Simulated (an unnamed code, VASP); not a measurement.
## BN in two plane-wave programs

Wanted: the spread between two codes on one cell, functional and k mesh.

Program: the unnamed code. Level of theory: plane waves, with VASP 6.6.1 beside it; G0W0 gap at PBE. Results are calculated unless marked as measured.

In doubt: GW ran without a cut-off Coulomb interaction for the vacuum, so the values of those runs are not to be relied on.

## Step 1: The structure

The cell holds 2 atoms: 1 B and 1 N. Cell: a = 2.379 Å, b = 2.379 Å, c = 20.000 Å, α = 90.0°, β = 90.0°, γ = 120.0°. Vacuum lies along c.

## Step 2: VASP: G0W0 gap, PBE

Quasiparticle shifts depend on high empty states and on the cores, so they are the hardest test of two PAW sets.

Lines of VASP's logs that name or quote its potential files are left out.

INCAR reads:

```
SYSTEM = BN
PREC = Accurate
ENCUT = 450
ISMEAR = 0
SIGMA = 0.01
LREAL = .FALSE.
GGA = PE
NBANDS = 192
ALGO = EVGW0
NELMGW = 1
ENCUTGW = 90
NOMEGA = 48
PRECFOCK = Fast
NBANDSGW = 16
LWAVE = .FALSE.
LCHARG = .FALSE.
```

POSCAR reads:

```
BN
1.0
    2.3793424431      0.0000000000      0.0000000000
   -1.1896712215      2.0605710000      0.0000000000
    0.0000000000      0.0000000000     20.0000000000
B N
1 1
Direct
    0.3333333333      0.6666666667      0.4999839471
    0.6666666667      0.3333333333      0.5000160529
```

KPOINTS reads:

```
Automatic mesh
0
Gamma
9 9 1
0 0 0
```

PAW data sets: B_GW and N_GW (PBE family, release 64).

Started as:

```
$ mpirun -np 8 vasp_std
```

Numbers of over 12 decimals in the logs are rounded to 6 here.

Output:

```text
[banner, memory and clock lines left out]
running    8 mpi-ranks, on    1 nodes
 distrk:  each k-point on    8 cores,    1 groups
 distr:  one band on    1 cores,    8 groups

 POSCAR found type information on POSCAR B N
 POSCAR found :  2 types and       2 ions
|                                                                             |
|           W    W    AA    RRRRR   N    N  II  N    N   GGGG   !!!           |
|           W    W   A  A   R    R  NN   N  II  NN   N  G    G  !!!           |
|           W    W  A    A  R    R  N N  N  II  N N  N  G       !!!           |
|           W WW W  AAAAAA  RRRRR   N  N N  II  N  N N  G  GGG   !            |
|           WW  WW  A    A  R   R   N   NN  II  N   NN  G    G                |
|           W    W  A    A  R    R  N    N  II  N    N   GGGG   !!!           |
|                                                                             |
|     For optimal performance we recommend to set                             |
|       NCORE = 2 up to number-of-cores-per-socket                            |
|     NCORE specifies how many cores store one orbital (NPAR=cpu/NCORE).      |
|     This setting can greatly improve the performance of VASP for DFT.       |
|     The default, NCORE=1 might be grossly inefficient on modern             |
|     multi-core architectures or massively parallel machines. Do your        |
|     Unfortunately you need to use the default for GW and RPA                |
|     calculations (for HF NCORE is supported but not extensively tested      |
|     yet).                                                                   |
|                                                                             |

|                                                                             |
|           W    W    AA    RRRRR   N    N  II  N    N   GGGG   !!!           |
|           W    W   A  A   R    R  NN   N  II  NN   N  G    G  !!!           |
|           W    W  A    A  R    R  N N  N  II  N N  N  G       !!!           |
|           W WW W  AAAAAA  RRRRR   N  N N  II  N  N N  G  GGG   !            |
|           WW  WW  A    A  R   R   N   NN  II  N   NN  G    G                |
|           W    W  A    A  R    R  N    N  II  N    N   GGGG   !!!           |
|                                                                             |
|     The default for ENCUTGWSOFT is different in this version of VASP.       |
|     please manually set ENCUTGWSOFT =90 in the INCAR file.                  |
|                                                                             |

 LDA part: xc-table for (Slater+PW92), standard interpolation
 found WAVECAR, reading the header
 POSCAR, INCAR and KPOINTS ok, starting setup
 FFT: planning ... GRIDC
 FFT: planning ... GRID_SOFT
 FFT: planning ... GRID
 reading WAVECAR
 the WAVECAR file was read successfully
 initial charge from wavefunction

 The Fermi energy was updated, please check that it is located mid-gap
 values below the HOMO (VB) or above the LUMO (CB) will cause erroneous energies
 E-fermi :  -1.9011

 calculate exact exchange contribution
 the WAVEDER file was read successfully
energies w=
    0.000    0.000    0.643    0.000    1.283    0.000    1.918    0.000
    2.547    0.000    3.166    0.000    3.776    0.000    4.375    0.000
    4.963    0.000    5.540    0.000    6.107    0.000    6.665    0.000
    7.215    0.000    7.758    0.000    8.296    0.000    8.830    0.000
    9.364    0.000    9.897    0.000   10.434    0.000   10.975    0.000
   11.525    0.000   12.085    0.000   12.658    0.000   13.249    0.000
   13.860    0.000   14.497    0.000   15.165    0.000   15.868    0.000
   16.615    0.000   17.413    0.000   18.272    0.000   19.204    0.000
   20.223    0.000   21.348    0.000   22.602    0.000   24.013    0.000
   25.621    0.000   27.475    0.000   29.644    0.000   32.223    0.000
   35.347    0.000   39.215    0.000   44.133    0.000   50.597    0.000
   59.466    0.000   72.368    0.000   92.812    0.000  129.998    0.000
 responsefunction array rank=     208
 LDA part: xc-table for (Slater+PW92), standard interpolation

 allocating   6 responsefunctions rank=   208
 shmem allocating  48 responsefunctions rank=   208
 response function shared by NCSHMEM nodes    1
 Doing            6  frequencies on each core in blocks of           48
NQ=   1    0.0000    0.0000    0.0000,
|.........|.........|.........|.........|.........|.........|.........|.........
 performed        195000 updates of chi_q(r,r)
 total number of BLAS operations         51.25 Gflops
NQ=   2    0.1111    0.0000    0.0000,
|.........|.........|.........|.........|.........|.........|.........|.........
 performed        648000 updates of chi_q(r,r)
 total number of BLAS operations        162.38 Gflops
NQ=   3    0.2222    0.0000    0.0000,
|.........|.........|.........|.........|.........|.........|.........|.........
 performed       1101000 updates of chi_q(r,r)
 total number of BLAS operations        283.91 Gflops
NQ=   4    0.3333    0.0000    0.0000,
|.........|.........|.........|.........|.........|.........|.........|.........
 performed       1554000 updates of chi_q(r,r)
 total number of BLAS operations        421.89 Gflops
NQ=   5    0.4444    0.0000    0.0000,
|.........|.........|.........|.........|.........|.........|.........|.........
 performed       2007000 updates of chi_q(r,r)
 total number of BLAS operations        561.30 Gflops
NQ=   6    0.1111    0.1111    0.0000,
|.........|.........|.........|.........|.........|.........|.........|.........
 performed       2515000 updates of chi_q(r,r)
 total number of BLAS operations        696.15 Gflops
NQ=   7    0.2222    0.1111    0.0000,
|.........|.........|.........|.........|.........|.........|.........|.........
 performed       3134000 updates of chi_q(r,r)
 total number of BLAS operations        876.95 Gflops
NQ=   8    0.3333    0.1111    0.0000,
|.........|.........|.........|.........|.........|.........|.........|.........
 performed       3753000 updates of chi_q(r,r)
 total number of BLAS operations       1057.74 Gflops
NQ=   9    0.4444    0.1111    0.0000,
|.........|.........|.........|.........|.........|.........|.........|.........
 performed       4261000 updates of chi_q(r,r)
 total number of BLAS operations       1220.59 Gflops
NQ=  10    0.2222    0.2222    0.0000,
|.........|.........|.........|.........|.........|.........|.........|.........
 performed       4769000 updates of chi_q(r,r)
 total number of BLAS operations       1370.67 Gflops
NQ=  11    0.3333    0.2222    0.0000,
|.........|.........|.........|.........|.........|.........|.........|.........
 performed       5388000 updates of chi_q(r,r)
 total number of BLAS operations       1557.19 Gflops
NQ=  12    0.3333    0.3333    0.0000,
|.........|.........|.........|.........|.........|.........|.........|.........
 performed       5651000 updates of chi_q(r,r)
 total number of BLAS operations       1644.80 Gflops
 resolving degeneracies of screened two electron integrals

 calculate QP shifts <psi_nk| G(iteration)W_0 |psi_nk>: iteration 1
 entering main loop
```

From OUTCAR (step 2):

```text
ion  position               nearest neighbor table
   1  0.333  0.667  0.500-   2 1.37   2 1.37   2 1.37
   2  0.667  0.333  0.500-   1 1.37   1 1.37   1 1.37

  LATTYP: Found a hexagonal cell.
 ALAT       =     2.3793424431
 C/A-ratio  =     8.4056837039

 Subroutine GETGRP returns: Found  6 space group operations
 (whereof  6 operations were pure point group operations)

The static configuration has the point symmetry C_3v.

 Found     12 irreducible k-points:

   k-points           NKPTS =     12   k-points in BZ     NKDIM =     81   number of bands    NBANDS=    192

   dimension x,y,z NGX =    16 NGY =   16 NGZ =  140
   dimension x,y,z NGXF=    32 NGYF=   32 NGZF=  280

   ENCUT  =  450.0 eV  33.07 Ry    5.75 a.u.   4.12  4.12 34.59*2*pi/ulx,y,z

   NELECT =       8.0000    total number of electrons

  energy-cutoff  :      450.00
  volume of cell :       98.06
      direct lattice vectors                 reciprocal lattice vectors
     2.379342443  0.000000000  0.000000000     0.420284185  0.242651187  0.000000000
    -1.189671222  2.060571000  0.000000000     0.000000000  0.485302375  0.000000000
     0.000000000  0.000000000 20.000000000     0.000000000  0.000000000  0.050000000

 k-points in reciprocal lattice and weights: Automatic mesh
   0.00000000  0.00000000  0.00000000       0.012
   0.11111111  0.00000000  0.00000000       0.074
   0.22222222  0.00000000  0.00000000       0.074
   0.33333333  0.00000000  0.00000000       0.074
   0.44444444  0.00000000  0.00000000       0.074
   0.11111111  0.11111111  0.00000000       0.074
   0.22222222  0.11111111  0.00000000       0.148
   0.33333333  0.11111111  0.00000000       0.148
   0.44444444  0.11111111  0.00000000       0.074
   0.22222222  0.22222222  0.00000000       0.074
   0.33333333  0.22222222  0.00000000       0.148
   0.33333333  0.33333333  0.00000000       0.025

 E-fermi :  -1.9011

 QP shifts <psi_nk| G(iteration)W_0 |psi_nk>: iteration 1
 for sc-GW calculations column KS-energies equals QP-energies in previous step
 and V_xc(KS)=  KS-energies - (<T + V_ion + V_H > + <T+V_H+V_ion>^1  + <V_x>^1)
 k-point   1 :       0.0000    0.0000    0.0000
  band No.  KS-energies  QP-energies   sigma(KS)   V_xc(KS)     V^pw_x(r,r')   Z            occupation Imag(sigma)
      1     -22.7613     -25.0355     -19.6201     -16.4360     -27.4094       0.7143       2.0000       1.0882
      2     -10.2359     -12.0763     -15.8090     -13.3295     -19.1264       0.7422       2.0000       0.1832
      3      -5.2672      -6.6220     -20.4024     -18.7418     -23.3992       0.8158       2.0000       0.0652
      4      -5.2672      -6.6220     -20.4024     -18.7418     -23.3992       0.8158       2.0000       0.0652
      5       0.3387       0.9734      -2.7549      -3.4528      -1.1504       0.9096       0.0000      -0.0378
      6       1.2134       1.4871      -1.4169      -1.7088      -0.4913       0.9374       0.0000      -0.0244
      7       1.5356       1.3747      -0.5225      -0.3559      -0.0996       0.9658       0.0000      -0.0136
      8       2.4457       2.5217      -1.0535      -1.1334      -0.3697       0.9504       0.0000      -0.0197
    ...

 k-point   2 :       0.1111    0.0000    0.0000
  band No.  KS-energies  QP-energies   sigma(KS)   V_xc(KS)     V^pw_x(r,r')   Z            occupation Imag(sigma)
      1     -22.4970     -24.8015     -19.6585     -16.4907     -27.3791       0.7275       2.0000       1.0791
      2      -9.8736     -11.6996     -15.8658     -13.4113     -19.0640       0.7439       2.0000       0.1649
      3      -6.2996      -7.7770     -20.1592     -18.3303     -23.3132       0.8079       2.0000       0.0768
      4      -5.7850      -7.1882     -20.2472     -18.5212     -23.3157       0.8130       2.0000       0.0707
      5       0.7775       1.4197      -2.7677      -3.4746      -1.1570       0.9086       0.0000      -0.0385
      6       1.6365       1.9275      -1.4750      -1.7858      -0.5281       0.9361       0.0000      -0.0253
      7       1.9729       1.8128      -0.5238      -0.3581      -0.1001       0.9658       0.0000      -0.0137
      8       2.8698       2.9506      -1.0876      -1.1727      -0.3962       0.9499       0.0000      -0.0202
    ...

 k-point   3 :       0.2222    0.0000    0.0000
  band No.  KS-energies  QP-energies   sigma(KS)   V_xc(KS)     V^pw_x(r,r')   Z            occupation Imag(sigma)
      1     -21.7289     -24.0469     -19.7803     -16.6655     -27.3086       0.7442       2.0000       1.0501
      2      -8.8171     -10.6108     -16.0495     -13.6886     -18.9084       0.7598       2.0000       0.1277
      3      -8.6866     -10.3775     -19.7262     -17.5685     -23.3617       0.7837       2.0000       0.1072
      4      -6.8753      -8.3703     -20.0149     -18.1547     -23.2807       0.8037       2.0000       0.0821
      5       2.0555       2.7291      -2.8468      -3.5908      -1.1691       0.9054       0.0000      -0.0424
      6       2.8735       3.2717      -1.8766      -2.3056      -0.8047       0.9284       0.0000      -0.0300
      7       3.2814       3.1212      -0.5247      -0.3589      -0.0987       0.9657       0.0000      -0.0140
      8       4.1063       4.2404      -1.4016      -1.5435      -0.6389       0.9445       0.0000      -0.0235
    ...

 k-point   4 :       0.3333    0.0000    0.0000
  band No.  KS-energies  QP-energies   sigma(KS)   V_xc(KS)     V^pw_x(r,r')   Z            occupation Imag(sigma)
      1     -20.5649     -22.8441     -20.0007     -17.0008     -27.2819       0.7598       2.0000       0.9858
      2     -11.3430     -13.1627     -19.2366     -16.8063     -23.5088       0.7487       2.0000       0.1665
      3      -7.8724      -9.4425     -19.8746     -17.8994     -23.3549       0.7949       2.0000       0.0916
      4      -7.1953      -8.8866     -16.4380     -14.2845     -18.8198       0.7854       2.0000       0.0892
      5       3.5761       5.3461      -9.2955     -11.4507      -6.1539       0.8213       0.0000      -0.0889
      6       4.1251       4.8814      -3.2158      -4.0617      -1.3392       0.8941       0.0000      -0.0521
      7       5.3957       5.6934      -1.8789      -2.2007      -0.7262       0.9252       0.0000      -0.0390
      8       5.4550       5.2979      -0.5535      -0.3905      -0.1165       0.9647       0.0000      -0.0148
    ...

[... 4 further parts left out ...]
```

[end of part 1 of 2]

[Lines on the potential files, build, host, timing and source positions are cut from VASP's logs without a mark.]

[Logs are printed without paths, hosts, clocks, repeated set-up lines and the standing remarks that a program may print on its own settings, such as how far it seeks lower states.]

[Hosts, paths, dates, database ids (printed as entryN), source tags and the programs' standing remarks are cut or masked in the printed files.]
